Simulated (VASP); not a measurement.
Level of theory: PBEsol GGA, VASP's PBE PAW potentials (set 64) (plane waves; VASP 6.6.1).

Input for VASP

INCAR:
```
SYSTEM = Si
PREC = Accurate
ENCUT = 400
EDIFF = 1E-6
NELM = 100
ALGO = Normal
LREAL = .FALSE.
LASPH = .TRUE.
ISMEAR = 0
SIGMA = 0.05
GGA = PS
LWAVE = .TRUE.
LCHARG = .FALSE.
LORBIT = 11
ISIF = 2
```

File KPOINTS_OPT:
```
k-points along high-symmetry lines
15
Line-mode
Reciprocal
  0.000000   0.000000   0.000000 ! GAMMA
  0.500000   0.500000   0.000000 ! S

  0.000000   0.000000   0.000000 ! GAMMA
  0.000000   0.000000   0.500000 ! Z

  0.000000   0.000000   0.000000 ! GAMMA
  0.500000   0.000000   0.000000 ! X

  0.000000   0.000000   0.000000 ! GAMMA
  0.000000   0.500000   0.000000 ! Y

  0.000000   0.000000   0.000000 ! GAMMA
  0.500000   0.000000   0.500000 ! U

  0.000000   0.000000   0.000000 ! GAMMA
  0.000000   0.500000   0.500000 ! T

  0.500000   0.500000   0.000000 ! S
  0.500000   0.500000   0.500000 ! R

  0.000000   0.000000   0.500000 ! Z
  0.500000   0.500000   0.500000 ! R
```

File KPOINTS:
```
Automatic
0
Gamma
6 6 4
```

File POSCAR:
```
Si
1
    3.7766933952     0.0000000000     0.0000000000
    0.0000000000     3.7766933952     0.0000000000
    0.0000000000     0.0000000000     5.5056951210
Si
4
Direct
  0.0000000000   0.0000000000   0.0000000000
  0.5000000000   0.0000000000   0.2500000000
  0.5000000000   0.5000000000   0.5000000000
  0.0000000000   0.5000000000   0.7500000000
```

POTCAR, in this order: Si (PBE.64 set). Program: vasp_std.

Output of the run:

**OSZICAR**
```
       N       E                     dE             d eps       ncg     rms          rms(c)
DAV:   1     0.225903252853E+02    0.22590E+02   -0.51738E+03   720   0.861E+02
DAV:   2    -0.217305797172E+02   -0.44321E+02   -0.41129E+02  1024   0.129E+02
DAV:   3    -0.233896285141E+02   -0.16590E+01   -0.16443E+01   936   0.241E+01
DAV:   4    -0.234129809414E+02   -0.23352E-01   -0.23332E-01   880   0.369E+00
DAV:   5    -0.234134077494E+02   -0.42681E-03   -0.42664E-03   888   0.437E-01    0.720E+00
DAV:   6    -0.230850046065E+02    0.32840E+00   -0.15869E-01   792   0.221E+00    0.435E+00
DAV:   7    -0.229379357555E+02    0.14707E+00   -0.30281E-01   804   0.312E+00    0.268E-01
DAV:   8    -0.229388425934E+02   -0.90684E-03   -0.16583E-02   824   0.874E-01    0.917E-02
DAV:   9    -0.229389631840E+02   -0.12059E-03   -0.47883E-04   888   0.152E-01    0.779E-02
DAV:  10    -0.229390033494E+02   -0.40165E-04   -0.11231E-04   808   0.672E-02    0.376E-02
DAV:  11    -0.229390038802E+02   -0.53078E-06   -0.23386E-06   796   0.113E-02
   1 F= -.22939004E+02 E0= -.22939004E+02  d E =-.204367E-09
       N       E                     dE             ncg
       N       E                     dE             ncg
       N       E                     dE             ncg
       N       E                     dE             ncg
```

**OUTCAR**
```
------------------------ aborting loop because EDIFF is reached ----------------------------------------
  FORCE on cell =-STRESS in cart. coord.  units (eV):
  Direction    XX          YY          ZZ          XY          YZ          ZX
  --------------------------------------------------------------------------------------
  Total        1.6202956      1.6202956     -0.0059696      0.0000000     -0.0000000      0.0000000
  in kB       33.0574398     33.0574398     -0.1217934      0.0000000     -0.0000000      0.0000000
  external PRESSURE =      21.9976954 kB  Pullay stress =       0.0000000 kB
  volume of cell :       78.53
      direct lattice vectors                 reciprocal lattice vectors
     3.776693395  0.000000000  0.000000000     0.264781886  0.000000000  0.000000000
     0.000000000  3.776693395  0.000000000     0.000000000  0.264781886  0.000000000
     0.000000000  0.000000000  5.505695121     0.000000000  0.000000000  0.181630108
 POSITION                                       TOTAL-FORCE (eV/Angst)
 -----------------------------------------------------------------------------------
      0.00000      0.00000      0.00000        -0.000000     -0.000000     -0.000000
      1.88835      0.00000      1.37642         0.000000     -0.000000      0.000000
      1.88835      1.88835      2.75285        -0.000000      0.000000     -0.000000
      0.00000      1.88835      4.12927        -0.000000      0.000000     -0.000000
 -----------------------------------------------------------------------------------
    total drift:                               -0.000000      0.000000      0.000000
  FREE ENERGIE OF THE ION-ELECTRON SYSTEM (eV)
  ---------------------------------------------------
  free  energy   TOTEN  =       -22.9390038802 eV

  energy  without entropy=      -22.9390038800  energy(sigma->0) =      -22.93900388

 total charge

# of ion       s       p       d       tot
------------------------------------------
    1        0.752   0.953   0.000   1.705
    2        0.752   0.953   0.000   1.705
    3        0.752   0.953   0.000   1.705
    4        0.752   0.953   0.000   1.705
--------------------------------------------------
tot          3.007   3.813   0.000   6.819
```
(Selected blocks of OUTCAR.)

The compound is Si in the diamond structure. This is a bulk cell without surfaces or vacuum, strained as a (001) film on a substrate would be: it is compressed equally along both in-plane axes, to 3.777 Å from the 3.840 Å of the unstrained cell (cubic lattice constant 5.431 Å).
